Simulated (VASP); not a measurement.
VASP runs on Zn$_{3}$N$_{2}$ (space group Ia-3) share one base input (LDA (Ceperley-Alder, Perdew-Zunger), plane waves, VASP's LDA PAW potentials (set 64)) and change the settings named in each case.

File POSCAR:
```
Zn3N2
8.2859920
 -0.5773503040   0.5773503040   0.5773503040
  0.5773503040  -0.5773503040   0.5773503040
  0.5773503040   0.5773503040  -0.5773503040
N Zn
16 24
Direct
  0.5000000000   0.5000000000   0.5000000000
  0.5000000000   0.0000000000   0.0000000000
  0.0000000000   0.0000000000   0.5000000000
  0.0000000000   0.5000000000   0.0000000000
  0.2500000000   0.7165000000   0.4665000000
  0.7500000000   0.7835000000   0.0335000000
  0.4665000000   0.2500000000   0.7165000000
  0.0335000000   0.7500000000   0.7835000000
  0.7165000000   0.4665000000   0.2500000000
  0.7835000000   0.0335000000   0.7500000000
  0.7500000000   0.2835000000   0.5335000000
  0.2500000000   0.2165000000   0.9665000000
  0.5335000000   0.7500000000   0.2835000000
  0.9665000000   0.2500000000   0.2165000000
  0.2835000000   0.5335000000   0.7500000000
  0.2165000000   0.9665000000   0.2500000000
  0.5361000000   0.7737000000   0.5434000000
  0.7303000000   0.9927000000   0.9566000000
  0.7697000000   0.7263000000   0.2624000000
  0.9639000000   0.5073000000   0.2376000000
  0.5434000000   0.5361000000   0.7737000000
  0.9566000000   0.7303000000   0.9927000000
  0.2624000000   0.7697000000   0.7263000000
  0.2376000000   0.9639000000   0.5073000000
  0.7737000000   0.5434000000   0.5361000000
  0.9927000000   0.9566000000   0.7303000000
  0.7263000000   0.2624000000   0.7697000000
  0.5073000000   0.2376000000   0.9639000000
  0.4639000000   0.2263000000   0.4566000000
  0.2697000000   0.0073000000   0.0434000000
  0.2303000000   0.2737000000   0.7376000000
  0.0361000000   0.4927000000   0.7624000000
  0.4566000000   0.4639000000   0.2263000000
  0.0434000000   0.2697000000   0.0073000000
  0.7376000000   0.2303000000   0.2737000000
  0.7624000000   0.0361000000   0.4927000000
  0.2263000000   0.4566000000   0.4639000000
  0.0073000000   0.0434000000   0.2697000000
  0.2737000000   0.7376000000   0.2303000000
  0.4927000000   0.7624000000   0.0361000000
```

INCAR:
```
SYSTEM = Zn3N2
PREC = Accurate; ENCUT = 400; LREAL = Auto
LASPH = .TRUE.
EDIFF = 1E-6; NELM = 100; ALGO = Normal
LMAXMIX = 4
ISMEAR = -1; SIGMA = 0.1
ISIF = 2
LWAVE = .FALSE.; LCHARG = .FALSE.
```

### KPOINTS
```
Automatic mesh
0
Gamma
3 3 3
0.5 0.5 0.5
```

POTCAR, in this order: N Zn (LDA.64 set). Program: vasp_std.

```
change                                                      E(σ→0) (eV/atom)  pressure (GPa)  −TS (eV)
----------------------------------------------------------  ----------------  --------------  --------
base run                                                             -4.7305           -1.27   -0.0034
KPOINTS 1×1×1 Γ-centred mesh shifted by (0.5, 0.5, 0.5)              -4.7345           -1.42    0.0000
KPOINTS 2×2×2 Γ-centred mesh shifted by (0.5, 0.5, 0.5)              -4.7315           -1.18   -0.0005
KPOINTS 4×4×4 Γ-centred mesh shifted by (0.5, 0.5, 0.5)              -4.7303           -1.42   -0.0071
KPOINTS 5×5×5 Γ-centred mesh shifted by (0.5, 0.5, 0.5)              -4.7302           -1.43   -0.0096
KPOINTS 6×6×6 Γ-centred mesh shifted by (0.5, 0.5, 0.5)              -4.7303           -1.44   -0.0109
KPOINTS 7×7×7 Γ-centred mesh shifted by (0.5, 0.5, 0.5)              -4.7302           -1.46   -0.0112
KPOINTS 8×8×8 Γ-centred mesh shifted by (0.5, 0.5, 0.5)              -4.7302           -1.27   -0.0111
KPOINTS 10×10×10 Γ-centred mesh shifted by (0.5, 0.5, 0.5)           -4.7302           -1.49   -0.0109
EDIFF = 1E-01                                                        -4.7305           -1.34   -0.0034
EDIFF = 1E-02                                                        -4.7307            1.31   -0.0033
EDIFF = 1E-03                                                        -4.7305           -1.33   -0.0034
EDIFF = 1E-04                                                        -4.7305           -1.26   -0.0034
```
 Energies of different potentials or functionals have different zeros.  At 400 eV the pressure can carry a Pulay error. It also scatters numerically: the 7×7×7, 8×8×8 and 10×10×10 meshes give −1.46, −1.27 and −1.49 GPa at the same energy, so differences of this size between rows are no trend with the mesh or EDIFF.

Left out are runs that ran out of time, are held back, or changed the cell or the kind of run, fixed moments of cells without a moment, rows past the twelfth, gaps on odd meshes, pressures of charged cells and columns that move by less than the noise.

The structure was generated: Zn3N2 was put into an ordered model structure, a phase also known from measurement. The cell was not relaxed at this level, its lattice was scaled by up to 2.5 %.
